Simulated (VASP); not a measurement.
Data:

```
CELL_PARAMETERS angstrom
      0.00000     2.71210     2.71210
      2.71210     0.00000     2.71210
      2.71210     2.71210     0.00000
ATOMIC_POSITIONS crystal
  Pb 0.00000 0.00000 0.00000
  F  0.25000 0.25000 0.25000
  F  0.75000 0.75000 0.75000
```

These are LDA (Ceperley-Alder, Perdew-Zunger), VASP's LDA PAW potentials (set 64) (plane waves; VASP 6.6.1) values and carry that method's errors. Settings: 620 eV cut-off, 7×7×7 Γ-centred mesh, Gaussian smearing of 0.050 eV, potentials Pb_d F.

Energy and stress use the plane-wave basis of the starting cell.

Task: The ions, cell shape and volume at an external pressure of 45.0 GPa are relaxed. Predict the relaxed structure.

Result: 
```
CELL_PARAMETERS angstrom
      0.00000     2.65746     2.65746
      2.65746     0.00000     2.65746
      2.65746     2.65746     0.00000
ATOMIC_POSITIONS crystal
  Pb 0.00000 0.00000 0.00000
  F  0.25000 0.25000 0.25000
  F  0.75000 0.75000 0.75000
```
Space group Fm-3m (225), at a tolerance of 0.03 Å.

Task: How do energy and volume change from the first to the last step?

Result: The energy (σ→0) changes by +182.3 meV/atom and the volume by -5.9 %, in 4 ionic steps.

The compound is PbF2 in the fluorite structure, the β form. This run relaxes it under an external pressure of 45 GPa, where this form is hypothetical: PbF2 turns into the denser cotunnite structure at far lower pressure. Symmetry was kept, so distortions that lower it aren't found.
